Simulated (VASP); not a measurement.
Computed with PBEsol GGA, VASP's PBE PAW potentials (set 64) (plane waves; VASP 6.6.1).

Gaps are without spin-orbit coupling.

Q: Order these relaxed crystals by band gap, smallest first: Si, Fd-3m (227); Cr2O3, R-3c (167); HgI2, Cmc2_1 (36); CsCdF3, Pm-3m (221).

A: Si, Fd-3m (227) (0.46 eV), Cr2O3, R-3c (167) (1.39 eV), HgI2, Cmc2_1 (36) (1.72 eV), CsCdF3, Pm-3m (221) (3.18 eV)
